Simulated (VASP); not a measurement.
# LiW (Pm-3m) in VASP: single point with PBEsol

Aim: the single point of LiW with PBEsol.

All numbers are computed with VASP 6.6.1; they aren't measurements. Logs are shortened: lines on timing, memory, paths and dates and some standing lists are left out, and cuts for length are marked.

### 1 The structure

Symmetry: Pm-3m, No. 221, cubic system. The conventional cell has a = 3.270 Å, b = 3.270 Å, c = 3.270 Å, α = 90.00°, β = 90.00°, γ = 90.00°. Li (site symmetry m-3m) is surrounded by 8 W at 2.83 Å. Around W (site symmetry m-3m) lie 8 Li at 2.83 Å.

The cell was built by a generator and needn't be a form met in nature.

### 2 Single point, PBEsol

Input file INCAR:

```
ALGO = Normal
EDIFF = 1E-6
ENCUT = 520
GGA = PS
ISIF = 2
ISMEAR = 0
LASPH = True
LCHARG = False
LREAL = False
LWAVE = False
NBANDS = 16
NELM = 100
PREC = Accurate
SIGMA = 0.1
```

Input file KPOINTS:

```
k-points
0
Gamma
  6 6 6
```

Input file POSCAR:

```
LiW
1.0
    3.2698197100      0.0000000000      0.0000000000
    0.0000000000      3.2698197100      0.0000000000
    0.0000000000      0.0000000000      3.2698197100
Li W
1 1
Direct
    0.0000000000      0.0000000000      0.0000000000
    0.5000000000      0.5000000000      0.5000000000
```

Potentials or basis: VASP PAW PBE potentials, release 64 (Li_sv, W_sv).

The run is started by

```sh
$ cat potpaw_PBE.64/Li_sv/POTCAR potpaw_PBE.64/W_sv/POTCAR > POTCAR
$ mpirun -np 1 vasp_std > vasp.out
```

OUTCAR:

```text
EDIFF = 1E-6
   ENCUT = 520
   GGA = PS
   ISIF = 2
   ISMEAR = 0
   LASPH = True
   LREAL = False
   NELM = 100
   PREC = Accurate

 ion  position               nearest neighbor table
   1  0.000  0.000  0.000-   2 2.83   2 2.83   2 2.83   2 2.83   2 2.83   2 2.83   2 2.83   2 2.83

   2  0.500  0.500  0.500-   1 2.83   1 2.83   1 2.83   1 2.83   1 2.83   1 2.83   1 2.83   1 2.83

  LATTYP: Found a simple cubic cell.
 ALAT       =     3.2698197100

  Lattice vectors:

 A1 = (   3.2698197100,   0.0000000000,   0.0000000000)
 A2 = (   0.0000000000,   3.2698197100,   0.0000000000)
 A3 = (   0.0000000000,   0.0000000000,   3.2698197100)

Analysis of symmetry for initial positions (statically):
=====================================================================
 Subroutine PRICEL returns:
 Original cell was already a primitive cell.

 Routine SETGRP: Setting up the symmetry group for a
 simple cubic supercell.

 Subroutine GETGRP returns: Found 48 space group operations
 (whereof 48 operations were pure point group operations)
 out of a pool of 48 trial point group operations.

The static configuration has the point symmetry O_h .

Analysis of symmetry for dynamics (positions and initial velocities):
=====================================================================
 Subroutine PRICEL returns:
 Original cell was already a primitive cell.

 Routine SETGRP: Setting up the symmetry group for a
 simple cubic supercell.

 Subroutine GETGRP returns: Found 48 space group operations
 (whereof 48 operations were pure point group operations)
 out of a pool of 48 trial point group operations.

The dynamic configuration has the point symmetry O_h .

 Subroutine INISYM returns: Found 48 space group operations
 (whereof 48 operations are pure point group operations),
 and found     1 'primitive' translations

----------------------------------------------------------------------------------------

                                     Primitive cell

  volume of cell :      34.9600

  direct lattice vectors                    reciprocal lattice vectors
     3.269819710  0.000000000  0.000000000     0.305827259  0.000000000  0.000000000
     0.000000000  3.269819710  0.000000000     0.000000000  0.305827259  0.000000000
     0.000000000  0.000000000  3.269819710     0.000000000  0.000000000  0.305827259

  length of vectors
     3.269819710  3.269819710  3.269819710     0.305827259  0.305827259  0.305827259

  position of ions in fractional coordinates (direct lattice)
     0.000000000  0.000000000  0.000000000
     0.500000000  0.500000000  0.500000000

  ion indices of the primitive-cell ions
   primitive index   ion index
                 1           1
                 2           2

----------------------------------------------------------------------------------------

 KPOINTS: k-points

Automatic generation of k-mesh.
 Grid dimensions read from file:
 generate k-points for:    6    6    6

 Generating k-lattice:

  Cartesian coordinates                     Fractional coordinates (reciprocal lattice)
     0.050971210  0.000000000  0.000000000     0.166666667  0.000000000  0.000000000
     0.000000000  0.050971210  0.000000000     0.000000000  0.166666667  0.000000000
     0.000000000  0.000000000  0.050971210     0.000000000  0.000000000  0.166666667

  Length of vectors
     0.050971210  0.050971210  0.050971210

  Shift w.r.t. Gamma in fractional coordinates (k-lattice)
     0.000000000  0.000000000  0.000000000

 Subroutine IBZKPT returns following result:
 ===========================================

 Found     20 irreducible k-points:

 Following reciprocal coordinates:
            Coordinates               Weight
  0.000000  0.000000  0.000000      1.000000
  0.166667  0.000000  0.000000      6.000000
  0.333333  0.000000  0.000000      6.000000
  0.500000  0.000000  0.000000      3.000000
  0.166667  0.166667  0.000000     12.000000
  0.333333  0.166667  0.000000     24.000000
[... 12 lines left out ...]
  0.500000  0.500000  0.333333      6.000000
  0.500000  0.500000  0.500000      1.000000
   k-points           NKPTS =     20   k-points in BZ     NKDIM =     20   number of bands    NBANDS=     16
   number of dos      NEDOS =    301   number of ions     NIONS =      2
   total plane-waves  NPLWV =  13824
   dimension x,y,z NGX =    24 NGY =   24 NGZ =   24
   dimension x,y,z NGXF=    48 NGYF=   48 NGZF=   48
   ions per type =               1   1
   NGX,Y,Z   is equivalent  to a cutoff of  12.20, 12.20, 12.20 a.u.
   NGXF,Y,Z  is equivalent  to a cutoff of  24.40, 24.40, 24.40 a.u.
 SYSTEM =  unknown system
   PREC   = accura    normal or accurate (medium, high low for compatibility)
   ISTART =      0    job   : 0-new  1-cont  2-samecut
   ICHARG =      2    charge: 1-file 2-atom 10-const
   ISPIN  =      1    spin polarized calculation?
   LNONCOLLINEAR =      F non collinear calculations
   LSORBIT =      F    spin-orbit coupling
   LASPH  =      T    aspherical Exc in radial PAW
   ENCUT  =  520.0 eV  38.22 Ry    6.18 a.u.   6.08  6.08  6.08*2*pi/ulx,y,z
   NELM   =    100;   NELMIN=  2; NELMDL= -5     # of ELM steps
   EDIFF  = 0.1E-05   stopping-criterion for ELM
   LREAL  =      F    real-space projection
   EDIFFG = 0.1E-04   stopping-criterion for IOM
   NSW    =      0    number of steps for IOM
   IBRION =     -1    ionic relax: 0-MD 1-quasi-New 2-CG
   NFREE  =      0    steps in history (QN), initial steepest desc. (CG)
   ISIF   =      2    stress and relaxation
   ISYM   =      2    0-nonsym 1-usesym 2-fastsym
   POTIM  = 0.5000    time-step for ionic-motion
   TEBEG  =    0.0;   TEEND  =   0.0 temperature during run
   PSTRESS=    0.0 pullay stress
   NELECT =      17.0000    total number of electrons
   NUPDOWN=      -1.0000    fix difference up-down
   EMIN   =  10.00;   EMAX   =-10.00  energy-range for DOS
   EFERMI =   0.00;   METHOD = LEGACY
   ISMEAR =     0;   SIGMA  =   0.10  broadening in eV -4-tet -1-fermi 0-gaus
   EFERMI_NEDOS =   21; number of points for ismear=-14 and -15
   IALGO  =     38    algorithm
   IMIX   =      4    mixing-type and parameters
     AMIX     =   0.40;   BMIX     =  1.00
     AMIX_MAG =   1.60;   BMIX_MAG =  1.00
  volume/ion in A,a.u.               =      17.48       117.96
  Fermi-wavevector in a.u.,A,eV,Ry     =   1.287362  2.432761 22.548946  1.657301
  Thomas-Fermi vector in A             =   2.419381
   LORBIT       =      0    0 simple, 1 ext, 2 COOP (PROOUT), +10 PAW based schemes
   GGA     = PS    functional components
   LHFCALC =     F    Hartree Fock is set to
   AEXX    =    0.0000 exact exchange contribution
   IVDW    =     0    specifies the selected vdW correction
   LEPSILON=     F    determine dielectric tensor
   LRPA    =     F    only Hartree local field effects (RPA)
 non-spin polarized calculation
 Gauss-broadening in eV      SIGMA  =   0.10
  energy-cutoff  :      520.00
  volume of cell :       34.96
 maximum number of plane-waves:       968
   NGX = 13   NGY = 13   NGZ = 13

 number of electron      17.0000011 magnetization

 Free energy of the ion-electron system (eV)
  ---------------------------------------------------
  ext. energy  EPLUGINS =         0.00000000
  ---------------------------------------------------
  free energy    TOTEN  =       -12.75202293 eV

  energy without entropy =      -12.74452067  energy(sigma->0) =      -12.74827180

 E-fermi :   4.7857     XC(G=0): -10.6358

 val. band max:        4.6058084000   @ k =   0.3333   0.1667   0.1667
 cond. band min:       4.8222206157   @ k =   0.3333   0.1667   0.0000
 fundamental gap:      0.2164122157
 Fermi energy:         4.7857077785

 k-point     1 :       0.0000    0.0000    0.0000
  band No.  band energies     occupation
      1     -69.5386      2.00000
      2     -39.0238      2.00000
      3     -33.5503      2.00000
      4     -33.5503      2.00000
      5     -33.5503      2.00000
      6      -1.3861      2.00000
[... 8 lines left out ...]
     15      18.8172      0.00000
     16      18.8172      0.00000

 k-point     2 :       0.1667    0.0000    0.0000
  band No.  band energies     occupation
      1     -69.5373      2.00000
      2     -39.0234      2.00000
      3     -33.5855      2.00000
      4     -33.5474      2.00000
      5     -33.5474      2.00000
      6      -0.9883      2.00000
[... 8 lines left out ...]
     15      17.3815      0.00000
     16      19.3530      0.00000

 k-point     3 :       0.3333    0.0000    0.0000
  band No.  band energies     occupation
      1     -69.5348      2.00000
      2     -39.0225      2.00000
      3     -33.6553      2.00000
      4     -33.5414      2.00000
      5     -33.5414      2.00000
      6      -0.1186      2.00000
[... 8 lines left out ...]
     15      15.5612      0.00000
     16      18.9367      0.00000

 k-point     4 :       0.5000    0.0000    0.0000
  band No.  band energies     occupation
      1     -69.5335      2.00000
      2     -39.0219      2.00000
      3     -33.6898      2.00000
      4     -33.5385      2.00000
      5     -33.5385      2.00000
      6       0.3663      2.00000
[... 8 lines left out ...]
     15      16.9051      0.00000
     16      17.6727      0.00000

 k-point     5 :       0.1667    0.1667    0.0000
  band No.  band energies     occupation
      1     -69.5361      2.00000
      2     -39.0227      2.00000
      3     -33.5827      2.00000
      4     -33.5826      2.00000
      5     -33.5444      2.00000
      6      -0.5701      2.00000
[... 8 lines left out ...]
     15      17.2128      0.00000
     16      20.0748      0.00000

 k-point     6 :       0.3333    0.1667    0.0000
  band No.  band energies     occupation
      1     -69.5335      2.00000
      2     -39.0213      2.00000
      3     -33.6525      2.00000
      4     -33.5768      2.00000
      5     -33.5386      2.00000
      6       0.3565      2.00000
[... 8 lines left out ...]
     15      15.7019      0.00000
     16      19.0930      0.00000

 k-point     7 :       0.5000    0.1667    0.0000
  band No.  band energies     occupation
      1     -69.5323      2.00000
      2     -39.0206      2.00000
      3     -33.6871      2.00000
      4     -33.5739      2.00000
      5     -33.5356      2.00000
      6       0.8979      2.00000
[... 8 lines left out ...]
     15      17.0967      0.00000
     16      18.1306      0.00000

 k-point     8 :       0.3333    0.3333    0.0000
  band No.  band energies     occupation
      1     -69.5311      2.00000
      2     -39.0190      2.00000
      3     -33.6471      2.00000
      4     -33.6469      2.00000
      5     -33.5328      2.00000
      6       1.4087      2.00000
[... 8 lines left out ...]
     15      16.0229      0.00000
     16      19.3944      0.00000

 k-point     9 :       0.5000    0.3333    0.0000
  band No.  band energies     occupation
      1     -69.5298      2.00000
      2     -39.0178      2.00000
      3     -33.6817      2.00000
      4     -33.6442      2.00000
      5     -33.5299      2.00000
      6       2.0890      2.00000
[... 8 lines left out ...]
     15      16.0458      0.00000
     16      18.1697      0.00000
[... 96 lines left out ...]
 k-point    15 :       0.5000    0.3333    0.1667
  band No.  band energies     occupation
      1     -69.5286      2.00000
      2     -39.0168      2.00000
      3     -33.6783      2.00000
      4     -33.6408      2.00000
      5     -33.5648      2.00000
      6       2.6043      2.00000
[... 8 lines left out ...]
     15      15.3147      0.00000
     16      16.8417      0.00000

 k-point    16 :       0.5000    0.5000    0.1667
  band No.  band energies     occupation
      1     -69.5274      2.00000
      2     -39.0155      2.00000
      3     -33.6754      2.00000
      4     -33.6754      2.00000
      5     -33.5617      2.00000
      6       2.3128      2.00000
[... 8 lines left out ...]
     15      15.2554      0.00000
     16      17.3350      0.00000

 k-point    17 :       0.3333    0.3333    0.3333
  band No.  band energies     occupation
      1     -69.5274      2.00000
      2     -39.0157      2.00000
      3     -33.6381      2.00000
      4     -33.6367      2.00000
      5     -33.6367      2.00000
      6       2.3794      2.00000
[... 8 lines left out ...]
     15      14.8311      0.00000
     16      16.2994      0.00000

 k-point    18 :       0.5000    0.3333    0.3333
  band No.  band energies     occupation
      1     -69.5261      2.00000
      2     -39.0147      2.00000
      3     -33.6715      2.00000
      4     -33.6345      2.00000
      5     -33.6332      2.00000
      6       2.5740      2.00000
[... 8 lines left out ...]
     15      14.3809      0.00000
     16      14.7905      0.00000

 k-point    19 :       0.5000    0.5000    0.3333
  band No.  band energies     occupation
      1     -69.5249      2.00000
      2     -39.0137      2.00000
      3     -33.6681      2.00000
      4     -33.6681      2.00000
      5     -33.6304      2.00000
      6       2.3563      2.00000
[... 8 lines left out ...]
     15      14.9989      0.00000
     16      15.4069      0.00000

 k-point    20 :       0.5000    0.5000    0.5000
  band No.  band energies     occupation
      1     -69.5237      2.00000
      2     -39.0128      2.00000
      3     -33.6645      2.00000
      4     -33.6645      2.00000
      5     -33.6645      2.00000
      6       2.3782      2.00000
[... 8 lines left out ...]
     15      13.6225      0.00000
     16      14.8781      0.00000

------------------------ aborting loop because EDIFF is reached ----------------------------------------

  FORCE on cell =-STRESS in cart. coord.  units (eV):
  Direction    XX          YY          ZZ          XY          YZ          ZX
  --------------------------------------------------------------------------------------
  -------------------------------------------------------------------------------------
  Total       -5.2062404     -5.2062404     -5.2062404      0.0000000      0.0000000      0.0000000
  in kB     -238.5961221   -238.5961221   -238.5961221      0.0000000      0.0000000      0.0000000
  external PRESSURE =    -238.5961221 kB  Pullay stress =       0.0000000 kB

 VOLUME and BASIS-vectors are now :
 -----------------------------------------------------------------------------
  energy-cutoff  :      520.00
  volume of cell :       34.96
      direct lattice vectors                 reciprocal lattice vectors
     3.269819710  0.000000000  0.000000000     0.305827259  0.000000000  0.000000000
     0.000000000  3.269819710  0.000000000     0.000000000  0.305827259  0.000000000
     0.000000000  0.000000000  3.269819710     0.000000000  0.000000000  0.305827259

 POSITION                                       TOTAL-FORCE (eV/Angst)
 -----------------------------------------------------------------------------------
      0.00000      0.00000      0.00000         0.000000      0.000000      0.000000
      1.63491      1.63491      1.63491         0.000000      0.000000      0.000000
 -----------------------------------------------------------------------------------
    total drift:                                0.000000     -0.000000     -0.000000

  FREE ENERGIE OF THE ION-ELECTRON SYSTEM (eV)
  ---------------------------------------------------
  free  energy   TOTEN  =       -12.7520229292 eV

  energy  without entropy=      -12.7445206737  energy(sigma->0) =      -12.74827180
```

Wall time 3.3 s (1 thread of Intel Xeon 6975P-C (Granite Rapids), shared host); peak memory 0.14 GiB.

What came out:

* Free energy: -12.7520 eV
* Band gap on the k mesh: none (metal or under the smearing width)

Caveat: the cutoff is under 1.25 times the usual one of these potentials, so pressure, stress and relaxed cells hold a basis-set (Pulay) error; the PAW data sets were made with another functional, which shifts forces and pressure a little. Spin-orbit coupling is left out, which matters for the levels of W.
